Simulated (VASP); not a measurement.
All values below come from r2SCAN meta-GGA, VASP's PBE PAW potentials (set 64) (plane waves; VASP).

The input files of a VASP run:

File POSCAR:
```
Cu3Au
1
    3.7379707496     0.0000000000    -0.0000000000
   -0.0000000000     3.7379707496     0.0000000000
    0.0000000000    -0.0000000000     3.7379707496
Cu Au
3 1
Direct
  0.0000000000   0.5000000000   0.5000000000
  0.5000000000   0.0000000000   0.5000000000
  0.5000000000   0.5000000000   0.0000000000
  0.0000000000   0.0000000000   0.0000000000
```

File KPOINTS:
```
Automatic mesh
0
Gamma
8 8 8
0 0 0
```

INCAR:
```
! general
SYSTEM =Cu3Au
PREC   =Accurate
ENCUT  =400
LREAL  =.FALSE.
LASPH  =.TRUE.

! electronic loop
EDIFF  =1E-6
NELM   =100
ALGO   =Normal
LMAXMIX=6
LMIXTAU=.TRUE.

! smearing
ISMEAR =1
SIGMA  =0.1

! functional
METAGGA=R2SCAN

! ions
IBRION =2
NSW    =60
ISIF   =3
EDIFFG =-0.02

! output
LWAVE  =.FALSE.
LCHARG =.FALSE.
```

POTCAR, in this order: Cu Au (PBE.64 set). Program: vasp_std.

The run wrote:

OSZICAR:
```
       N       E                     dE             d eps       ncg     rms          rms(c)
DAV:   1     0.263506190728E+03    0.26351E+03   -0.17878E+04  1884   0.233E+03
DAV:   2    -0.621582074201E+02   -0.32566E+03   -0.31687E+03  1826   0.423E+02
DAV:   3    -0.936127355279E+02   -0.31455E+02   -0.30245E+02  2312   0.172E+02
DAV:   4    -0.945343560670E+02   -0.92162E+00   -0.91696E+00  2560   0.327E+01
DAV:   5    -0.945469589026E+02   -0.12603E-01   -0.12598E-01  2690   0.317E+00    0.161E+01
DAV:   6    -0.849052072795E+02    0.96418E+01   -0.43585E+01  2062   0.141E+02    0.931E+00
DAV:   7    -0.832277789950E+02    0.16774E+01   -0.94448E+00  1964   0.924E+01    0.485E+00
DAV:   8    -0.832658733493E+02   -0.38094E-01   -0.46394E-01  2250   0.695E+00    0.340E+00
DAV:   9    -0.832433165790E+02    0.22557E-01   -0.22626E-01  2776   0.113E+01    0.157E+00
DAV:  10    -0.832493424709E+02   -0.60259E-02   -0.11450E-01  2828   0.803E+00    0.277E-01
DAV:  11    -0.832521702144E+02   -0.28277E-02   -0.14691E-02  2522   0.115E+00    0.323E-01
DAV:  12    -0.832520752535E+02    0.94961E-04   -0.53371E-03  2238   0.180E+00    0.816E-02
DAV:  13    -0.832520471247E+02    0.28129E-04   -0.51991E-04  2584   0.362E-01    0.171E-02
DAV:  14    -0.832520482759E+02   -0.11512E-05   -0.39320E-05  2454   0.608E-02    0.578E-03
DAV:  15    -0.832520733404E+02   -0.25064E-04   -0.23927E-05  2344   0.634E-02    0.149E-02
DAV:  16    -0.832520728198E+02    0.52056E-06   -0.49270E-06  2046   0.393E-02
   1 F= -.83252073E+02 E0= -.83251794E+02  d E =-.832521E+02
```

**OUTCAR**
```
------------------------ aborting loop because EDIFF is reached ----------------------------------------
  FORCE on cell =-STRESS in cart. coord.  units (eV):
  Direction    XX          YY          ZZ          XY          YZ          ZX
  --------------------------------------------------------------------------------------
  Total       -0.0369446     -0.0369446     -0.0369446     -0.0000000     -0.0000000      0.0000000
  in kB       -1.1333229     -1.1333229     -1.1333229     -0.0000000     -0.0000000      0.0000000
  external PRESSURE =      -1.1333229 kB  Pullay stress =       0.0000000 kB
  volume of cell :       52.23
      direct lattice vectors                 reciprocal lattice vectors
     3.737970750  0.000000000  0.000000000     0.267524833  0.000000000  0.000000000
     0.000000000  3.737970750  0.000000000     0.000000000  0.267524833  0.000000000
     0.000000000  0.000000000  3.737970750     0.000000000  0.000000000  0.267524833
 POSITION                                       TOTAL-FORCE (eV/Angst)
 -----------------------------------------------------------------------------------
      0.00000      1.86899      1.86899         0.000000      0.000000      0.000000
      1.86899      0.00000      1.86899         0.000000      0.000000      0.000000
      1.86899      1.86899      0.00000         0.000000      0.000000      0.000000
      0.00000      0.00000      0.00000         0.000000      0.000000      0.000000
 -----------------------------------------------------------------------------------
    total drift:                                0.000000     -0.000000     -0.000000
  FREE ENERGIE OF THE ION-ELECTRON SYSTEM (eV)
  ---------------------------------------------------
  free  energy   TOTEN  =       -83.2520728198 eV

  energy  without entropy=      -83.2512350742  energy(sigma->0) =      -83.25179357

 reached required accuracy - stopping structural energy minimisation
```
(Selected blocks of OUTCAR.)

OUTCAR:
```
 val. band max:        8.2446876421   @ k =   0.3750   0.3750   0.1250

 cond. band min:       8.3272341717   @ k =   0.3750   0.3750   0.2500


 Fermi energy:         8.3032821227

 k-point     1 :       0.0000    0.0000    0.0000
  band No.  band energies     occupation
      1      -1.7978      2.00000
      2       1.5023      2.00000
      3       1.5023      2.00000
      4       2.3505      2.00000
      5       2.3505      2.00000
      6       2.3505      2.00000
      7       3.4593      2.00000
      8       4.9538      2.00000
      9       4.9538      2.00000
     10       4.9538      2.00000
     11       5.8185      2.00000
     12       5.8185      2.00000
     13       6.4169      2.00000
     14       6.4684      2.00000
     15       6.4684      2.00000
     16       6.5866      2.00000
     17       6.5866      2.00000
     18       6.5866      2.00000
     19       6.7512      2.00000
     20       6.7512      2.00000
     21       6.7512      2.00000
     22       9.5701     -0.00000
     23       9.5701     -0.00000
     24       9.5701     -0.00000
     25      14.4725      0.00000
     26      16.2652      0.00000

 k-point     2 :       0.1250    0.0000    0.0000
  band No.  band energies     occupation
      1      -1.6016      2.00000
      2       1.5726      2.00000
      3       1.5979      2.00000
      4       2.3899      2.00000
      5       2.3963      2.00000
      6       2.3963      2.00000
      7       3.5064      2.00000
      8       4.9020      2.00000
      9       4.9905      2.00000
     10       4.9905      2.00000
     11       5.7523      2.00000
     12       5.8411      2.00000
     13       6.3012      2.00000
     14       6.3012      2.00000
     15       6.3610      2.00000
     16       6.3876      2.00000
     17       6.4291      2.00000
     18       6.5700      2.00000
     19       6.5700      2.00000
     20       6.5866      2.00000
     21       6.7509      2.00000
     22       8.5251     -0.00744
...
```

Unless said otherwise, spin-orbit coupling is left out, though it shifts the bands of the heavy elements here.

The compound is Cu3Au in the L1_2 structure. It was relaxed first. The start is the result of an earlier pass.
